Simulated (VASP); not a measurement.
Data:

```xyz
2
Lattice="0.0000 3.2571 3.2571 3.2571 0.0000 3.2571 3.2571 3.2571 0.0000" Properties=species:S:1:pos:R:3 pbc="T T T"
Te     3.2571     3.2571     3.2571
Pb     0.0000     0.0000     0.0000
```

Method: rev-vdW-DF2, VASP's PBE PAW potentials (set 64) (plane waves; VASP 6.6.1). Run with 520 eV cut-off, 8×8×8 Γ-centred mesh, tetrahedra with Blöchl corrections, potentials Te Pb_d.

Unless said otherwise, spin-orbit coupling is left out, though it shifts the bands of the heavy elements here.

**Question.** Tabulate the total density of states (states/eV per cell) against energy (eV; zero at the valence-band maximum or, without a gap, the Fermi level).

**Answer.** 
```
E (eV) | DOS (states/eV)
    -9.96 |  0.00
    -9.72 |  0.00
    -9.48 |  0.00
    -9.24 |  0.00
    -9.00 |  0.00
    -8.76 |  0.00
    -8.52 |  0.00
    -8.28 | ########### 0.94
    -8.04 | ############################## 2.59
    -7.80 | ################## 1.59
    -7.56 | ############### 1.32
    -7.32 | ######### 0.74
    -7.08 | ##### 0.44
    -6.84 | #### 0.31
    -6.60 | ## 0.20
    -6.36 | ## 0.14
    -6.12 | # 0.09
    -5.88 |  0.02
    -5.64 |  0.00
    -5.40 |  0.00
    -5.16 |  0.00
    -4.92 |  0.00
    -4.68 |  0.00
    -4.44 |  0.00
    -4.20 |  0.04
    -3.96 | ##### 0.44
    -3.72 | ###### 0.55
    -3.48 | ########### 0.93
    -3.24 | ########## 0.87
    -3.00 | ############# 1.13
    -2.76 | ################# 1.47
    -2.52 | ####################### 2.00
    -2.28 | ###################### 1.89
    -2.04 | ####################### 1.99
    -1.80 | ####################### 2.00
    -1.56 | ######################## 2.10
    -1.32 | ######################## 2.11
    -1.08 | ####################### 2.02
    -0.84 | ###################### 1.92
    -0.60 | ############################# 2.51
    -0.36 | ############ 1.02
    -0.12 |  0.04
     0.12 |  0.00
     0.36 |  0.00
     0.60 |  0.00
     0.84 |  0.00
     1.08 | # 0.06
     1.32 | ##### 0.43
     1.56 | ################# 1.48
     1.80 | ######################## 2.09
     2.04 | #################### 1.74
     2.28 | ################# 1.43
     2.52 | ################ 1.39
     2.76 | ################ 1.39
     3.00 | ################ 1.41
     3.24 | ################## 1.51
     3.48 | ##################### 1.80
     3.72 | ###################### 1.87
     3.96 | ################## 1.57
     4.20 | ################### 1.64
```
Within 2 eV below the valence-band maximum the largest weight inside VASP's projection spheres is Te p, then Pb p.

The compound is PbTe in the rock salt structure. It was relaxed first.
